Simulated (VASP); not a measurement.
Here is the system:

```
CELL_PARAMETERS angstrom
      1.82014    -3.15257     0.00000
      1.82014     3.15257     0.00000
      0.00000     0.00000     6.09846
ATOMIC_POSITIONS crystal
  Hf 0.00000 0.00000 0.00000
  S  0.33333 0.66667 0.23428
  S  0.66667 0.33333 0.76572
```

Method: r2SCAN meta-GGA, VASP's PBE PAW potentials (set 64) (plane waves; VASP). Numerical set-up: 400 eV cut-off, 13×13×7 Γ-centred mesh, Gaussian smearing of 0.010 eV, potentials Hf_pv S.

Problem. Estimate the energy per atom (σ→0).

Solution. 
```json
{
  "energy per atom (σ→0)": "-2143.2 kJ/mol of atoms"
}
```

Total energies compare only between runs with the same potentials, cut-off and functional.

The compound is HfS2 in the 1T layered structure. It was relaxed first.
